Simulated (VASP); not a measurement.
Output of a VASP run:

File OSZICAR:
```
       N       E                     dE             d eps       ncg     rms          rms(c)
DAV:   1     0.198159027327E+03    0.19816E+03   -0.11325E+04  2304   0.139E+03
DAV:   2    -0.336809137985E+01   -0.20153E+03   -0.19931E+03  2600   0.362E+02
DAV:   3    -0.234449473042E+02   -0.20077E+02   -0.19486E+02  3720   0.106E+02
DAV:   4    -0.239518315459E+02   -0.50688E+00   -0.50672E+00  2984   0.174E+01
DAV:   5    -0.239764982168E+02   -0.24667E-01   -0.24666E-01  3792   0.314E+00    0.143E+01
DAV:   6    -0.211461307199E+02    0.28304E+01   -0.44503E+01  3224   0.527E+01    0.120E+01
DAV:   7    -0.202956114231E+02    0.85052E+00   -0.24550E+01  3256   0.348E+01    0.587E+00
DAV:   8    -0.200378343424E+02    0.25778E+00   -0.51305E+00  2920   0.175E+01    0.322E+00
DAV:   9    -0.199479871810E+02    0.89847E-01   -0.57894E-01  3048   0.598E+00    0.830E-01
DAV:  10    -0.199457769072E+02    0.22103E-02   -0.54461E-02  3000   0.183E+00    0.424E-01
DAV:  11    -0.199511577910E+02   -0.53809E-02   -0.53095E-02  3320   0.158E+00    0.570E-01
DAV:  12    -0.199458067345E+02    0.53511E-02   -0.32029E-02  3304   0.125E+00    0.640E-02
DAV:  13    -0.199458719664E+02   -0.65232E-04   -0.32182E-04  2432   0.150E-01    0.435E-02
DAV:  14    -0.199458577704E+02    0.14196E-04   -0.13102E-04  3568   0.856E-02    0.120E-02
DAV:  15    -0.199458592921E+02   -0.15217E-05   -0.16609E-05  2816   0.255E-02    0.437E-03
DAV:  16    -0.199458596667E+02   -0.37464E-06   -0.19575E-06  2992   0.110E-02    0.280E-03
DAV:  17    -0.199458596966E+02   -0.29883E-07   -0.74497E-07  2520   0.628E-03
   1 F= -.19945860E+02 E0= -.19945728E+02  d E =-.395331E-03
```

OUTCAR:
```
------------------------ aborting loop because EDIFF is reached ----------------------------------------
  FORCE on cell =-STRESS in cart. coord.  units (eV):
  Direction    XX          YY          ZZ          XY          YZ          ZX
  --------------------------------------------------------------------------------------
  Total       -0.9628183     -0.9628185     -0.9426597      0.0000000     -0.0000000      0.0000000
  in kB      -24.2323686    -24.2323747    -23.7250138      0.0000000     -0.0000000      0.0000000
  external PRESSURE =     -24.0632524 kB  Pullay stress =       0.0000000 kB
  volume of cell :       63.66
      direct lattice vectors                 reciprocal lattice vectors
     1.720648993 -2.980251854  0.000000000     0.290588029 -0.167771056  0.000000000
     1.720648993  2.980251854  0.000000000     0.290588029  0.167771056  0.000000000
     0.000000000  0.000000000  6.207029315     0.000000000  0.000000000  0.161107665
  FREE ENERGIE OF THE ION-ELECTRON SYSTEM (eV)
  ---------------------------------------------------
  free  energy   TOTEN  =       -19.9458596966 eV

  energy  without entropy=      -19.9454643657  energy(sigma->0) =      -19.94572792
```
(Selected blocks of OUTCAR.)

**POSCAR**
```
TiS2
1
    1.7206489932    -2.9802518538     0.0000000000
    1.7206489932     2.9802518538     0.0000000000
    0.0000000000     0.0000000000     6.2070293153
Ti S
1 2
Direct
  0.0000000000   0.0000000000   0.0000000000
  0.3333330000   0.6666670000   0.2317725346
  0.6666670000   0.3333330000   0.7682274654
```

**Question.** Reconstruct the remaining input files.

**Answer.** Several could match; the one computed here: the input of the run itself, PBE GGA, plane waves, VASP's PBE PAW potentials (set 64).

**INCAR**
```
SYSTEM = TiS2
PREC = Accurate; ENCUT = 480; LREAL = F
LASPH = T
EDIFF = 1E-7; NELM = 100; ALGO = Normal
LMAXMIX = 4
ISMEAR = 1; SIGMA = 0.1
GGA = PE
ISIF = 2
LWAVE = F; LCHARG = F
```

File KPOINTS:
```
Automatic mesh
0
Gamma
10 10 6
0 0 0
```

POTCAR, in this order: Ti_sv S (PBE.64 set). Program: vasp_std.

Without a dispersion term in the relaxation, distances and binding between the weakly bound layers, chains or molecules are unreliable, and so is what depends on them.

The compound is TiS2 in the 1T layered structure. This cell was strained or had an atom moved on purpose.
